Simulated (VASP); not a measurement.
Calculation: PBE GGA, VASP's PBE PAW potentials (set 64) (plane waves; VASP 6.6.1).

VASP input:

**KPOINTS**
```
Automatic mesh
0
Gamma
5 5 3
0 0 0
```

### INCAR
```
SYSTEM=ZrSe2
PREC=Accurate; ENCUT=400; LREAL=F
LASPH=T
EDIFF=1E-6; NELM=100; ALGO=Normal
LMAXMIX=4
ISMEAR=0; SIGMA=0.05
GGA=PE
ISIF=2
LWAVE=F; LCHARG=F
```

### POSCAR
```
ZrSe2
1
    1.9227000000    -3.3302140000     0.0000000000
    1.9227000000     3.3302140000     0.0000000000
    0.0000000000     0.0000000000     6.2628000000
Zr Se
1 2
Direct
  0.0000000000   0.0000000000   0.0000000000
  0.3333330000   0.6666670000   0.2550000000
  0.6666670000   0.3333330000   0.7450000000
```

POTCAR, in this order: Zr_sv Se (PBE.64 set). Program: vasp_std.

Output

### OUTCAR
```
 ion  position               nearest neighbor table
   1  0.000  0.000  0.000-   2 2.73   3 2.73   3 2.73   2 2.73   3 2.73   2 2.73
   2  0.333  0.667  0.255-   1 2.73   1 2.73   1 2.73
   3  0.667  0.333  0.745-   1 2.73   1 2.73   1 2.73
  LATTYP: Found a hexagonal cell.
 ALAT       =     3.8453999240
 C/A-ratio  =     1.6286472470
 Subroutine PRICEL returns:
 Original cell was already a primitive cell.
 Subroutine GETGRP returns: Found 12 space group operations
The static configuration has the point symmetry D_3d.
The dynamic configuration has the point symmetry D_3d.
 Subroutine INISYM returns: Found 12 space group operations
 Subroutine IBZKPT returns following result:
 Found     12 irreducible k-points:

 Following reciprocal coordinates:
            Coordinates               Weight
  0.000000  0.000000  0.000000      1.000000
  0.200000  0.000000  0.000000      6.000000
  0.400000  0.000000  0.000000      6.000000
  0.200000  0.200000  0.000000      6.000000
  0.400000  0.200000  0.000000      6.000000
  0.000000  0.000000  0.333333      2.000000
  0.200000  0.000000  0.333333      6.000000
...
```

**OSZICAR**
```
       N       E                     dE             d eps       ncg     rms          rms(c)
DAV:   1     0.152487534816E+03    0.15249E+03   -0.10191E+04   384   0.110E+03
DAV:   2    -0.132289570876E+02   -0.16572E+03   -0.16333E+03   520   0.280E+02
DAV:   3    -0.212006270812E+02   -0.79717E+01   -0.79627E+01   688   0.579E+01
DAV:   4    -0.213303393809E+02   -0.12971E+00   -0.12968E+00   544   0.671E+00
DAV:   5    -0.213328590723E+02   -0.25197E-02   -0.25197E-02   632   0.736E-01    0.124E+01
DAV:   6    -0.195775386404E+02    0.17553E+01   -0.86649E+00   464   0.149E+01    0.496E+00
DAV:   7    -0.195249408748E+02    0.52598E-01   -0.50706E-01   520   0.423E+00    0.244E+00
DAV:   8    -0.195211693655E+02    0.37715E-02   -0.97715E-02   488   0.198E+00    0.507E-01
DAV:   9    -0.195229580632E+02   -0.17887E-02   -0.95104E-03   528   0.728E-01    0.235E-01
DAV:  10    -0.195232637767E+02   -0.30571E-03   -0.10374E-03   560   0.262E-01    0.729E-02
DAV:  11    -0.195232627193E+02    0.10575E-05   -0.70675E-05   480   0.516E-02    0.247E-02
DAV:  12    -0.195232729592E+02   -0.10240E-04   -0.36784E-05   480   0.370E-02    0.829E-03
DAV:  13    -0.195232746280E+02   -0.16688E-05   -0.18442E-06   496   0.861E-03    0.331E-03
DAV:  14    -0.195232748006E+02   -0.17253E-06   -0.69321E-07   312   0.528E-03
   1 F= -.19523275E+02 E0= -.19523275E+02  d E =-.147241E-09
```

OUTCAR:
```
------------------------ aborting loop because EDIFF is reached ----------------------------------------
  FORCE on cell =-STRESS in cart. coord.  units (eV):
  Direction    XX          YY          ZZ          XY          YZ          ZX
  --------------------------------------------------------------------------------------
  Total       -1.0617951     -1.0617950     -0.6879376     -0.0000000      0.0000000      0.0000000
  in kB      -21.2113877    -21.2113866    -13.7428701     -0.0000000      0.0000000      0.0000000
  external PRESSURE =     -18.7218815 kB  Pullay stress =       0.0000000 kB
  volume of cell :       80.20
      direct lattice vectors                 reciprocal lattice vectors
     1.922700000 -3.330214000  0.000000000     0.260050970 -0.150140501  0.000000000
     1.922700000  3.330214000  0.000000000     0.260050970  0.150140501  0.000000000
     0.000000000  0.000000000  6.262800000     0.000000000  0.000000000  0.159672990
  FREE ENERGIE OF THE ION-ELECTRON SYSTEM (eV)
  ---------------------------------------------------
  free  energy   TOTEN  =       -19.5232748006 eV

  energy  without entropy=      -19.5232748004  energy(sigma->0) =      -19.52327480
```
(Selected blocks of OUTCAR.)

The compound is ZrSe2 in the 1T layered structure. The cell was not relaxed at this level.
